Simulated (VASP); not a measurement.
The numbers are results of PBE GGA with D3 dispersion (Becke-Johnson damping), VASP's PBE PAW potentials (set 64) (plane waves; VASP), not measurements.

A VASP calculation is set up with these files.

**KPOINTS**
```
Automatic mesh
0
Gamma
6 6 6
0 0 0
```

**INCAR**
```
# general
SYSTEM=Na2S
PREC  =Accurate
ENCUT =520
LREAL =.False.   # projection in real space or not
LASPH =.True.   # aspherical one-centre terms

# electronic loop
EDIFF =1E-7
NELM  =100   # most electronic steps
ALGO  =Normal   # blocked Davidson

# smearing
ISMEAR=0
SIGMA =0.05

# functional
GGA   =PE   # PBE
IVDW  =12   # D3, Becke-Johnson

# ions
ISIF  =2   # forces and stress, cell fixed

# output
LWAVE =.False.
LCHARG=.False.
```

POSCAR:
```
Na2S
1
    0.0000000000     3.2484587279     3.2484587279
    3.2484587279     0.0000000000     3.2484587279
    3.2484587279     3.2484587279     0.0000000000
Na S
2 1
Direct
  0.2500000000   0.2500000000   0.2500000000
  0.7500000000   0.7500000000   0.7500000000
  1.0000000000   0.0000000000   0.0000000000
```

POTCAR, in this order: Na_pv S (PBE.64 set). Program: vasp_std.

Output

OSZICAR:
```
       N       E                     dE             d eps       ncg     rms          rms(c)
DAV:   1     0.148364385422E+03    0.14836E+03   -0.10596E+04   448   0.149E+03
DAV:   2     0.242521646563E+01   -0.14594E+03   -0.14338E+03   472   0.379E+02
DAV:   3    -0.105673268864E+02   -0.12993E+02   -0.12938E+02   586   0.106E+02
DAV:   4    -0.108093745001E+02   -0.24205E+00   -0.24181E+00   502   0.161E+01
DAV:   5    -0.108146237537E+02   -0.52493E-02   -0.52489E-02   600   0.240E+00    0.372E+00
DAV:   6    -0.100120908834E+02    0.80253E+00   -0.17649E+00   526   0.671E+00    0.304E+00
DAV:   7    -0.995811005167E+01    0.53981E-01   -0.24308E-01   496   0.251E+00    0.195E+00
DAV:   8    -0.996683984517E+01   -0.87298E-02   -0.16564E-02   472   0.126E+00    0.523E-01
DAV:   9    -0.996702868418E+01   -0.18884E-03   -0.97876E-04   580   0.266E-01    0.316E-01
DAV:  10    -0.996866944050E+01   -0.16408E-02   -0.22923E-03   448   0.298E-01    0.801E-02
DAV:  11    -0.996872753025E+01   -0.58090E-04   -0.10743E-04   520   0.109E-01    0.375E-02
DAV:  12    -0.996873780462E+01   -0.10274E-04   -0.40902E-05   448   0.366E-02    0.230E-02
DAV:  13    -0.996873657514E+01    0.12295E-05   -0.55118E-06   556   0.103E-02    0.241E-03
DAV:  14    -0.996873663215E+01   -0.57012E-07   -0.30615E-07   460   0.411E-03
   1 F= -.10688907E+02 E0= -.10688907E+02  d E =-.328516E-11
```

File OUTCAR:
```
------------------------ aborting loop because EDIFF is reached ----------------------------------------
 Edisp (eV)   -0.72017
  FORCE on cell =-STRESS in cart. coord.  units (eV):
  Direction    XX          YY          ZZ          XY          YZ          ZX
  --------------------------------------------------------------------------------------
  Total      -0.32623    -0.32623    -0.32623     0.00000     0.00000     0.00000
  in kB      -7.62390    -7.62390    -7.62390     0.00000     0.00000     0.00000
  external pressure =       -7.62 kB  Pullay stress =        0.00 kB
  volume of cell :       68.56
      direct lattice vectors                 reciprocal lattice vectors
     0.000000000  3.248458728  3.248458728    -0.153919148  0.153919148  0.153919148
     3.248458728  0.000000000  3.248458728     0.153919148 -0.153919148  0.153919148
     3.248458728  3.248458728  0.000000000     0.153919148  0.153919148 -0.153919148
 POSITION                                       TOTAL-FORCE (eV/Angst)
 -----------------------------------------------------------------------------------
      1.62423      1.62423      1.62423         0.000000     -0.000000      0.000000
      4.87269      4.87269      4.87269        -0.000000      0.000000     -0.000000
      0.00000      0.00000      0.00000        -0.000000     -0.000000      0.000000
 -----------------------------------------------------------------------------------
    total drift:                                0.000000      0.000000      0.000000
  FREE ENERGIE OF THE ION-ELECTRON SYSTEM (eV)
  ---------------------------------------------------
  free  energy   TOTEN  =       -10.6889072365 eV

  energy  without entropy=      -10.6889072365  energy(sigma->0) =      -10.68890724
```
(Selected blocks of OUTCAR.)

### OUTCAR
```
 val. band max:        0.2756940780   @ k =   0.0000   0.0000   0.0000

 cond. band min:       2.8285704929   @ k =   0.0000   0.0000   0.0000


 Fermi energy:         0.4913724911

 k-point     1 :       0.0000    0.0000    0.0000
  band No.  band energies     occupation
      1     -21.9236      2.00000
      2     -21.9236      2.00000
      3     -21.9236      2.00000
      4     -21.8664      2.00000
      5     -21.8664      2.00000
      6     -21.8664      2.00000
      7      -9.8940      2.00000
      8       0.2757      2.00000
      9       0.2757      2.00000
     10       0.2757      2.00000
     11       2.8286      0.00000
     12       8.0880      0.00000
     13       8.0880      0.00000
     14       8.0880      0.00000

 k-point     2 :       0.1667    0.0000    0.0000
  band No.  band energies     occupation
      1     -21.9212      2.00000
      2     -21.9200      2.00000
      3     -21.9200      2.00000
      4     -21.8723      2.00000
      5     -21.8705      2.00000
      6     -21.8705      2.00000
      7      -9.8315      2.00000
      8      -0.3166      2.00000
      9       0.2410      2.00000
     10       0.2410      2.00000
     11       3.5996      0.00000
     12       7.7244      0.00000
     13       8.1839      0.00000
     14       8.1839      0.00000

 k-point     3 :       0.3333    0.0000    0.0000
  band No.  band energies     occupation
      1     -21.9140      2.00000
      2     -21.9101      2.00000
      3     -21.9101      2.00000
      4     -21.8862      2.00000
      5     -21.8814      2.00000
      6     -21.8814      2.00000
      7      -9.7018      2.00000
      8      -1.0936      2.00000
      9       0.1748      2.00000
     10       0.1748      2.00000
     11       4.7056      0.00000
     12       7.1121      0.00000
     13       7.7237      0.00000
     14       7.7237      0.00000

 k-point     4 :       0.5000    0.0000    0.0000
  band No.  band energies     occupation
...
```

The compound is Na2S in the antifluorite structure. This cell is one point of a volume scan, at 1.03 of the reference volume.
